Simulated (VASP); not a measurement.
Level of theory: PBE GGA, VASP's PBE PAW potentials (set 64) (plane waves; VASP 6.6.1).

A VASP calculation is set up with these files.

INCAR:
```
SYSTEM=Cu
PREC=Accurate; ENCUT=400; LREAL=.FALSE.
LASPH=.TRUE.; NELECT=11.5
EDIFF=1E-6; NELM=100; ALGO=Normal
LMAXMIX=4
ISMEAR=0; SIGMA=0.05
GGA=PE
ISIF=2
LWAVE=.FALSE.; LCHARG=.FALSE.
```

POSCAR:
```
Cu
1.8381350
  0.0000000000   1.0000000000   0.9825970345
  0.9891623847   0.0000000000   0.9825970345
  0.9891623847   1.0000000000   0.0000000000
Cu
1
direct
  0.0000000000   0.0000000000   0.0000000000
```

### KPOINTS
```
Regular mesh
0
Gamma
  15 15 15
```

POTCAR, in this order: Cu (PBE.64 set). Program: vasp_std.

What VASP printed:

OUTCAR:
```
 ion  position               nearest neighbor table
   1  0.000  0.000  0.000-
  LATTYP: Found a face centered orthorhombic cell.
 ALAT       =     3.6122920000
 B/A-ratio  =     1.0066816304
 C/A-ratio  =     1.0177111928
 Subroutine PRICEL returns:
 Original cell was already a primitive cell.
 Subroutine GETGRP returns: Found  8 space group operations
The static configuration has the point symmetry D_2h.
The dynamic configuration has the point symmetry D_2h.
 Subroutine INISYM returns: Found  8 space group operations
 Subroutine IBZKPT returns following result:
 Found    512 irreducible k-points:

 Following reciprocal coordinates:
            Coordinates               Weight
  0.000000  0.000000  0.000000      1.000000
  0.066667  0.000000  0.000000      8.000000
  0.133333 -0.000000  0.000000      8.000000
  0.200000  0.000000  0.000000      8.000000
  0.266667 -0.000000  0.000000      8.000000
  0.333333 -0.000000  0.000000      8.000000
  0.400000  0.000000  0.000000      8.000000
  0.466667 -0.000000 -0.000000      8.000000
  0.066667  0.066667  0.000000      2.000000
  0.133333  0.066667  0.000000      8.000000
  0.200000  0.066667 -0.000000      8.000000
  0.266667  0.066667 -0.000000      8.000000
  0.333333  0.066667  0.000000      8.000000
  0.400000  0.066667  0.000000      8.000000
  0.466667  0.066667  0.000000      8.000000
 -0.466667  0.066667  0.000000      8.000000
 -0.400000  0.066667  0.000000      8.000000
 -0.333333  0.066667 -0.000000      8.000000
 -0.266667  0.066667 -0.000000      8.000000
 -0.200000  0.066667  0.000000      8.000000
 -0.133333  0.066667 -0.000000      8.000000
 -0.066667  0.066667 -0.000000      4.000000
  0.133333  0.133333  0.000000      2.000000
...
```

OSZICAR:
```
       N       E                     dE             d eps       ncg     rms          rms(c)
DAV:   1     0.415968602533E+02    0.41597E+02   -0.49630E+03 10928   0.157E+03
DAV:   2     0.736851086406E+00   -0.40860E+02   -0.38239E+02 10306   0.193E+02
DAV:   3     0.129560697873E+00   -0.60729E+00   -0.60496E+00 11706   0.322E+01
DAV:   4     0.125683656767E+00   -0.38770E-02   -0.38766E-02 11770   0.222E+00
DAV:   5     0.125640220115E+00   -0.43437E-04   -0.43436E-04 11566   0.219E-01    0.537E+00
DAV:   6     0.260478553452E+00    0.13484E+00   -0.36521E+00 11296   0.479E+01    0.956E-01
DAV:   7     0.320215731174E+00    0.59737E-01   -0.38799E-01 11312   0.156E+01    0.842E-01
DAV:   8     0.342254843319E+00    0.22039E-01   -0.95698E-02 11728   0.658E+00    0.386E-01
DAV:   9     0.344860815029E+00    0.26060E-02   -0.15587E-02 11394   0.302E+00    0.189E-02
DAV:  10     0.344843211986E+00   -0.17603E-04   -0.40039E-05 14330   0.871E-02    0.193E-02
DAV:  11     0.344849207588E+00    0.59956E-05   -0.19724E-05 11654   0.107E-01    0.194E-03
DAV:  12     0.344849043720E+00   -0.16387E-06   -0.45230E-07  5736   0.148E-02
   1 F= 0.34484904E+00 E0= 0.34501056E+00  d E =-.323036E-03
```

**OUTCAR**
```
------------------------ aborting loop because EDIFF is reached ----------------------------------------
  FORCE on cell =-STRESS in cart. coord.  units (eV):
  Direction    XX          YY          ZZ          XY          YZ          ZX
  --------------------------------------------------------------------------------------
  Total        6.3522068      6.3028500      6.4025385      0.0000000      0.0000000      0.0000000
  in kB      843.0046312    836.4544592    849.6841697      0.0000000      0.0000000      0.0000000
  external PRESSURE =     843.0477533 kB  Pullay stress =       0.0000000 kB
  volume of cell :       12.07
      direct lattice vectors                 reciprocal lattice vectors
     0.000000000  1.838135000  1.806146000    -0.274995133  0.272014841  0.276832548
     1.818214000  0.000000000  1.806146000     0.274995133 -0.272014841  0.276832548
     1.818214000  1.838135000  0.000000000     0.274995133  0.272014841 -0.276832548
 POSITION                                       TOTAL-FORCE (eV/Angst)
 -----------------------------------------------------------------------------------
      0.00000      0.00000      0.00000         0.000000      0.000000      0.000000
 -----------------------------------------------------------------------------------
    total drift:                                0.000000      0.000000      0.000000
  FREE ENERGIE OF THE ION-ELECTRON SYSTEM (eV)
  ---------------------------------------------------
  free  energy   TOTEN  =         0.3448490437 eV

  energy  without entropy=        0.3451720800  energy(sigma->0) =        0.34501056
```
(Selected blocks of OUTCAR.)

The cell is charged: it holds half an electron more than neutral Cu, with a uniform compensating background. Its energy and pressure are therefore not those of neutral copper.

The crystal is fcc Cu with its cell strained to a face-centred orthorhombic one. The cell was not relaxed at this level. The run is one of a series of settings (ISMEAR = 0, NELECT = 11.5, SIGMA = 0.05 against the base run), some of them coarse on purpose.
